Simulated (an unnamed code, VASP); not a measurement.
# Na14Si40O87 (glassy 85SiO2-15Na2O (mol %)): VASP beside the unnamed code, part 2 of 2

Wanted: the spread between two codes on one cell, functional and k mesh. Of the first pair: The structure shown is the start of the unnamed-code relaxation below; VASP solves that cell, so the two are compared at the walk's first step.

VASP 6.6.1 and the unnamed code.

So far. Step 3 (VASP: single point, PBEsol, start cell, pair 1): The run ends at a pressure of 2.17 GPa, with forces up to 0.70 eV/Å.

## 6. VASP: single point, PBEsol, relaxed atoms in a fixed cell, pair 2

Level of this step: PBEsol; plane waves and PAW (Si, Na_pv, O) (VASP).

The same cell, functional and mesh now go to VASP, with its own data sets.

INCAR

```
SYSTEM = Na14Si40O87
PREC = Accurate
ENCUT = 600
EDIFF = 1E-06
NELM = 120
ISMEAR = 0
SIGMA = 0.01
LREAL = Auto
ALGO = Normal
GGA = PS
NBANDS = 488
LORBIT = 11
LWAVE = .FALSE.
LCHARG = .FALSE.
ISIF = 2
LASPH = .TRUE.
GGA_COMPAT = .FALSE.
EFERMI = MIDGAP
```

POSCAR

```
Na14Si40O87
1.0
   12.0404100000      0.0523900000      0.0807500000
    0.0518700000     12.3211200000      0.0993400000
    0.0799400000      0.0993400000     12.4831300000
Si Na O
40 14 87
Direct
    0.9693300000      0.4657600000      0.0426200000
    0.2357100000      0.3388300000      0.7883300000
    0.3190200000      0.3033000000      0.0770300000
    0.8991700000      0.4797100000      0.6347300000
    0.0471300000      0.6697900000      0.5656500000
    0.9503500000      0.7689300000      0.1365500000
    0.2330900000      0.3771700000      0.5508700000
    0.9964800000      0.9467300000      0.4114800000
    0.5985300000      0.8882900000      0.2733600000
    0.8429400000      0.2936100000      0.7691400000
    0.5340000000      0.4475000000      0.2913200000
    0.7131500000      0.0030100000      0.9043300000
    0.1859200000      0.0965300000      0.9961000000
    0.7226000000      0.2445300000      0.9714600000
    0.0513000000      0.1614600000      0.3085400000
    0.7868800000      0.9482600000      0.1280800000
    0.1332800000      0.9407100000      0.1952000000
    0.6729900000      0.6476100000      0.2429500000
    0.4405800000      0.5094200000      0.4934000000
    0.8614100000      0.1791900000      0.1738400000
    0.6492500000      0.2249600000      0.3122500000
    0.2812900000      0.1659100000      0.4316900000
    0.6108200000      0.0428800000      0.4815100000
    0.0248100000      0.2516300000      0.9203500000
    0.0562100000      0.7261200000      0.8000700000
    0.2093700000      0.5284200000      0.1021500000
    0.4651100000      0.7177700000      0.8314400000
    0.8322700000      0.8066000000      0.5103700000
    0.3694200000      0.9976300000      0.5822300000
    0.3769700000      0.9281400000      0.1623500000
[... 105 atom lines left out ...]
    0.3989300000      0.1572200000      0.3654300000
    0.9914000000      0.3441600000      0.0052700000
    0.1798700000      0.1951000000      0.3535500000
    0.3502300000      0.8705200000      0.5898900000
    0.7851800000      0.2435100000      0.6688900000
    0.8957100000      0.4705100000      0.1539100000
```

KPOINTS

```
Automatic mesh
0
Gamma
1 1 1
0 0 0
```

The projector-augmented-wave data sets are Si, Na_pv and O (PBE family, release 64).

Command:

```
$ export OMP_NUM_THREADS=3
$ mpirun -np 1 vasp_gam
```

Output:

```text
[banner, memory and clock lines left out]
running    1 mpi-ranks, on    1 nodes
[...]
Offloading initialized ...    1 GPUs detected
[...]
[... a notice as in an earlier step ...]

 LDA part: xc-table for (Slater+PW92), standard interpolation
 POSCAR, INCAR and KPOINTS ok, starting setup
[...]
entering main loop
       N       E                     dE             d eps       ncg     rms          rms(c)
DAV:   1     0.105016935455E+05    0.10502E+05   -0.46050E+05   976   0.192E+03
DAV:   2     0.296826020749E+03   -0.10205E+05   -0.96574E+04  1128   0.492E+02
DAV:   3    -0.112302838597E+04   -0.14199E+04   -0.13905E+04  1056   0.203E+02
DAV:   4    -0.120624581183E+04   -0.83217E+02   -0.82413E+02  1248   0.531E+01
[...]
DAV:  18    -0.107463554036E+04    0.20489E-05   -0.29043E-05  1200   0.101E-02    0.219E-02
DAV:  19    -0.107463554079E+04   -0.43013E-06   -0.20694E-05  1080   0.109E-02    0.771E-03
DAV:  20    -0.107463554154E+04   -0.75686E-06   -0.57726E-06  1144   0.575E-03
   1 F= -.10746355E+04 E0= -.10746355E+04  d E =0.000000E+00
```

Hardware: 1 × NVIDIA H100 80GB HBM3 (shared with other runs) with 1 MPI rank × 3 threads of AMD EPYC 7R13 (Zen 3), shared host.

From OUTCAR (step 6):

```text
  Total       12.9769674      6.6331758      6.0999629      0.0014012      0.1122237     -0.2916944
  in kB       11.2285356      5.7394650      5.2780937      0.0012124      0.0971034     -0.2523934
  external PRESSURE =       7.4153648 kB  Pullay stress =       0.0000000 kB

 POSITION                                       TOTAL-FORCE (eV/Angst)
 -----------------------------------------------------------------------------------
     11.69870      5.79370      0.65657        -0.016482     -0.047752     -0.014007
      2.91864      4.26543      9.89352         0.036302      0.005443      0.013221
[...]
7.50931      3.73642      0.57278         0.013359     -0.016817      0.009836
      9.34942      2.75285      3.42063         0.039462     -0.000529     -0.028525
      9.47885      6.72377      8.12346        -0.105705      0.057498      0.014940
      2.77613      4.88228      1.40915        -0.041002      0.034880     -0.000531
     12.02288      3.43570      4.94763         0.010712     -0.111006     -0.053092
     10.34956      0.63900      2.23066         0.024954      0.010346      0.004832
      6.33601      8.71975     12.01734        -0.050812      0.035898      0.001130
      4.69067      0.75292      2.23214        -0.001526      0.007124     -0.009345
      1.68102      5.11896      5.88783        -0.008358     -0.001849     -0.014604
      7.06716      7.08301      3.89778        -0.021449      0.005041      0.010851
      7.40262     11.86537      4.92076        -0.002276      0.013200      0.008839
[...]
-----------------------------------------------------------------------------------
    total drift:                                0.003332     -0.032215      0.049331

  FREE ENERGIE OF THE ION-ELECTRON SYSTEM (eV)
  ---------------------------------------------------
  free  energy   TOTEN  =     -1074.6355415449 eV

  energy  without entropy=    -1074.6355415449  energy(sigma->0) =    -1074.63554154

[... 1 part as in an earlier step ...]

[... 2 further parts left out ...]
[key lines of the parts left out:]
E-fermi :   3.9692
```

The run ends at a pressure of 0.74 GPa, with forces up to 0.22 eV/Å.

## 7. Side by side

What differs besides the data sets and the points named for the pairs above, as far as they apply: the data sets hold 808 valence electrons in the unnamed code (on its default PAW (the set named soft_2) files) and 780 in VASP; the cutoff is 420 eV in the unnamed code and 600 eV in VASP (PREC = Accurate, projectors in real space). Total energies have different zeros and are not compared.

Both answers:

| quantity | unnamed code | VASP | difference |
| --- | --- | --- | --- |
| pressure (GPa) | 0.41 | 0.74 | -0.33 |
| gap on the k mesh (eV) | 3.499 | 3.492 | +0.006 |

Forces on 7 of the 141 atoms, those with the largest forces and the largest differences (eV/Å; atoms numbered as in POSCAR):

| atom | unnamed code x, y, z | VASP x, y, z |
| --- | --- | --- |
| Si35 | 0.020, -0.009, -0.018 | 0.152, 0.108, -0.023 |
| O56 | 0.002, 0.020, 0.011 | 0.028, 0.141, 0.068 |
| O65 | -0.014, -0.016, 0.005 | -0.182, -0.105, 0.049 |
| O69 | 0.000, 0.003, -0.003 | 0.087, -0.059, -0.106 |
| O86 | -0.007, -0.005, 0.002 | -0.150, -0.053, -0.006 |
| O139 | 0.002, 0.000, 0.005 | -0.012, -0.151, 0.016 |
| O140 | 0.004, 0.001, 0.003 | -0.061, -0.062, -0.112 |

The forces differ by 36 meV/Å r.m.s., where the r.m.s. force is 0.007 eV/Å in the unnamed code and 0.037 eV/Å in VASP: the atoms lie near their places of rest in the unnamed code, so a percentage would say little (all taken over all components). A gap on the mesh is an upper bound, since the band edges may lie between its points.

## 8. Summary of results

| Item | Value |
| --- | --- |
| r.m.s. force difference (single point, PBEsol, start cell, pair 1) | 39 meV/Å |
| r.m.s. force difference (single point, PBEsol, relaxed atoms in a fixed cell, pair 2) | 36 meV/Å |

In words: The r.m.s. force difference is 39 meV/Å (single point, PBEsol, start cell, pair 1), beyond the 12 meV/Å picked in this series as the mark of a large difference. The data sets hold unlike numbers of valence electrons (808 in the unnamed code and 780 in VASP), so part of the differences may come from the potentials. What causes the difference of the single point, PBEsol, start cell, pair 1 pair stays open here. What causes the difference of the single point, PBEsol, relaxed atoms in a fixed cell, pair 2 pair stays open here. Such differences can come from data sets, numerical settings and the points named under the comparisons, not from the functional's error against experiment.

[Lines on the potential files, build, host, timing and source positions are cut from VASP's logs without a mark.]

[Logs are printed without paths, hosts, clocks, repeated set-up lines and the standing remarks that a program may print on its own settings, such as how far it seeks lower states.]

[Hosts, paths, dates, database ids (printed as entryN), source tags and the programs' standing remarks are cut or masked in the printed files.]

[VASP runs that did not converge can be left out without a line of their own.]
